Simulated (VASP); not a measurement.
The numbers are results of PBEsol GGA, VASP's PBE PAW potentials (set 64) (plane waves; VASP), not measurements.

VASP ran on this input.

### INCAR
```
SYSTEM = CdS
PREC = Accurate
ENCUT = 480
EDIFF = 1E-6
NELM = 100
ALGO = Normal
LREAL = .FALSE.
LASPH = .TRUE.
ISMEAR = 0
SIGMA = 0.05
GGA = PS
LMAXMIX = 4
LWAVE = .FALSE.
LCHARG = .FALSE.
IBRION = 2
ISIF = 3
NSW = 60
EDIFFG = -0.02
```

KPOINTS:
```
Automatic mesh
0
Gamma
6 6 3
0 0 0
```

File POSCAR:
```
CdS
1.0
  4.1400000000   0.0000000000   0.0000000000
 -2.0700000000   3.5853450000   0.0000000000
  0.0000000000   0.0000000000   6.7200000000
Cd S
2 2
Cartesian
 -0.0000020700   2.3902311951   0.0000000000
  2.0700020700   1.1951138049   3.3600000000
 -0.0000020700   2.3902311951   2.5334400000
  2.0700020700   1.1951138049   5.8934400000
```

POTCAR, in this order: Cd S (PBE.64 set). Program: vasp_std.

Output

**OSZICAR**
```
       N       E                     dE             d eps       ncg     rms          rms(c)
DAV:   1     0.237306897945E+03    0.23731E+03   -0.16993E+04   616   0.141E+03
DAV:   2    -0.125023034393E+01   -0.23856E+03   -0.23390E+03   688   0.351E+02
DAV:   3    -0.144813630133E+02   -0.13231E+02   -0.13188E+02   742   0.827E+01
DAV:   4    -0.146246084873E+02   -0.14325E+00   -0.14317E+00   724   0.867E+00
DAV:   5    -0.146271462309E+02   -0.25377E-02   -0.25376E-02   772   0.110E+00    0.113E+01
DAV:   6    -0.136573733339E+02    0.96977E+00   -0.24252E+00   798   0.177E+01    0.880E+00
DAV:   7    -0.136387526618E+02    0.18621E-01   -0.79023E-01   760   0.532E+00    0.378E+00
DAV:   8    -0.136309178251E+02    0.78348E-02   -0.13039E-01   752   0.395E+00    0.546E-01
DAV:   9    -0.136288363737E+02    0.20815E-02   -0.23504E-02   798   0.204E+00    0.159E-01
DAV:  10    -0.136287766283E+02    0.59745E-04   -0.16475E-03   748   0.463E-01    0.923E-02
DAV:  11    -0.136287958407E+02   -0.19212E-04   -0.11025E-04   748   0.750E-02    0.937E-02
DAV:  12    -0.136287980631E+02   -0.22224E-05   -0.48744E-06   706   0.127E-02    0.795E-02
DAV:  13    -0.136288761668E+02   -0.78104E-04   -0.12570E-04   658   0.567E-02    0.864E-02
DAV:  14    -0.136288653696E+02    0.10797E-04   -0.17545E-05   824   0.506E-02    0.606E-02
DAV:  15    -0.136288592597E+02    0.61098E-05   -0.30053E-05   676   0.247E-02    0.241E-02
DAV:  16    -0.136288595172E+02   -0.25746E-06   -0.80228E-07   458   0.762E-03
   1 F= -.13628860E+02 E0= -.13628860E+02  d E =-.136289E+02
       N       E                     dE             d eps       ncg     rms          rms(c)
DAV:   1    -0.136334115915E+02   -0.45523E-02   -0.10102E-01   652   0.348E+00    0.487E-01
DAV:   2    -0.136295463184E+02    0.38653E-02   -0.10826E-02   694   0.138E+00    0.173E-01
DAV:   3    -0.136291386027E+02    0.40772E-03   -0.12133E-03   688   0.315E-01    0.148E-01
DAV:   4    -0.136290881993E+02    0.50403E-04   -0.89116E-05   682   0.826E-02    0.292E-02
DAV:   5    -0.136290810667E+02    0.71325E-05   -0.45036E-05   736   0.833E-02    0.120E-02
DAV:   6    -0.136290821732E+02   -0.11065E-05   -0.53334E-06   658   0.240E-02    0.418E-03
DAV:   7    -0.136290821211E+02    0.52110E-07   -0.13890E-07   350   0.272E-03
   2 F= -.13629082E+02 E0= -.13629082E+02  d E =-.222604E-03
```

OUTCAR:
```
------------------------ aborting loop because EDIFF is reached ----------------------------------------
  FORCE on cell =-STRESS in cart. coord.  units (eV):
  Direction    XX          YY          ZZ          XY          YZ          ZX
  --------------------------------------------------------------------------------------
  Total        0.0116024      0.0116024      0.0240534      0.0000000      0.0000000      0.0000000
  in kB        0.1870194      0.1870193      0.3877165      0.0000000      0.0000000      0.0000000
  external PRESSURE =       0.2539184 kB  Pullay stress =       0.0000000 kB
  volume of cell :       99.40
      direct lattice vectors                 reciprocal lattice vectors
     4.133762660  0.000000000  0.000000000     0.241910357  0.139667016  0.000000000
    -2.066881330  3.579943305  0.000000000     0.000000000  0.279334033  0.000000000
     0.000000000  0.000000000  6.716629903     0.000000000 -0.000000000  0.148884190
  FREE ENERGIE OF THE ION-ELECTRON SYSTEM (eV)
  ---------------------------------------------------
  free  energy   TOTEN  =       -13.6290821211 eV

  energy  without entropy=      -13.6290821211  energy(sigma->0) =      -13.62908212

 reached required accuracy - stopping structural energy minimisation
```
(Selected blocks of OUTCAR.)

**CONTCAR**
```
CdS
   1.00000000000000
     4.1337626595351624    0.0000000000000000    0.0000000000000000
    -2.0668813297675812    3.5799433054813030    0.0000000000000000
     0.0000000000000000    0.0000000000000000    6.7166299026381910
  Cd              S
     2     2
Direct
     0.3333330000000032    0.6666669999999968    0.9999843357633117
     0.6666669999999968    0.3333330000000032    0.4999843357633117
     0.3333330000000032    0.6666669999999968    0.3770156642366908
     0.6666669999999968    0.3333330000000032    0.8770156642366908
```

**OUTCAR**
```
 val. band max:        1.1960649582   @ k =   0.0000   0.0000   0.0000

 cond. band min:       2.2820940827   @ k =   0.0000   0.0000   0.0000


 Fermi energy:         1.4415017775

 k-point     1 :       0.0000    0.0000    0.0000
  band No.  band energies     occupation
      1     -11.1799      2.00000
      2     -10.7353      2.00000
      3      -6.5042      2.00000
      4      -6.4999      2.00000
      5      -6.4999      2.00000
      6      -6.4153      2.00000
      7      -6.4153      2.00000
      8      -6.0756      2.00000
      9      -6.0756      2.00000
     10      -5.9809      2.00000
     11      -5.9809      2.00000
     12      -5.6354      2.00000
     13      -3.2515      2.00000
     14       0.4234      2.00000
     15       0.4235      2.00000
     16       1.1544      2.00000
     17       1.1960      2.00000
     18       1.1961      2.00000
     19       2.2821      0.00000
     20       3.8603      0.00000
     21       7.5686      0.00000
     22       7.5686      0.00000

 k-point     2 :       0.1667    0.0000    0.0000
  band No.  band energies     occupation
      1     -11.0824      2.00000
      2     -10.6934      2.00000
      3      -6.4739      2.00000
      4      -6.4614      2.00000
      5      -6.4280      2.00000
      6      -6.3669      2.00000
      7      -6.3599      2.00000
      8      -6.0972      2.00000
      9      -6.0739      2.00000
     10      -6.0196      2.00000
     11      -5.9726      2.00000
     12      -5.5713      2.00000
     13      -3.0633      2.00000
     14      -0.5783      2.00000
     15      -0.0451      2.00000
     16       0.0974      2.00000
     17       0.9483      2.00000
     18       1.0018      2.00000
     19       3.4589      0.00000
     20       4.7495      0.00000
     21       6.8422      0.00000
     22       7.9061      0.00000

 k-point     3 :       0.3333    0.0000    0.0000
  band No.  band energies     occupation
      1     -10.8715      2.00000
...
```

The compound is CdS in the wurtzite structure. This run relaxes it. Symmetry was kept, so distortions that lower it aren't found. The start is a generated cell with rounded lattice constants.
